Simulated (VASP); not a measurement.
Here is the system:

```
F4Ge
1.0
   -2.65600     2.65600     2.65600
    2.65600    -2.65600     2.65600
    2.65600     2.65600    -2.65600
Ge F
1 4
Cartesian
  0.00000   0.00000   0.00000
  1.67482  -1.67482   1.67482
  0.98118   0.98118   0.98118
 -1.67482   1.67482   1.67482
  1.67482   1.67482  -1.67482
```

These are PBE GGA, VASP's PBE PAW potentials (set 64) (plane waves; VASP) values and carry that method's errors. Run with 520 eV cut-off, 5×5×5 Γ-centred mesh, Gaussian smearing of 0.050 eV, potentials Ge_d F.

### Question
What does the run give for the energy per atom (σ→0), pressure?

### Answer

The energy per atom (σ→0) is -4.654 eV/atom and the pressure comes out as 4.29 GPa.

The structure comes from a computed database's GeF4 entry (I-43m); how it stands against other phases isn't given here. The cell was not relaxed at this level.
